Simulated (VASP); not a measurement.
Computed with r2SCAN meta-GGA, VASP's PBE PAW potentials (set 64) (plane waves; VASP). For the first row: Settings: 400 eV cut-off, 7×7×2 Γ-centred mesh, tetrahedra with Blöchl corrections, potentials Mg Se.

| system | energy (eV/atom) |
|---|---|
| MgSe (relaxed from the 6H structure, space group P6_3mc) | -10.7001 |
| Mg (hcp) | -4.1480 |
| Se (trig) | -14.3080 |

The references are the elements' solids at the same level; no temperature or zero-point terms are added.

Question: What is the formation energy per atom of MgSe?

Answer: The references average (6×(-4.1480) + 6×(-14.3080))/12 = -9.2280 eV, so the formation energy is -10.7001 − (-9.2280) = -1.472 eV/atom.
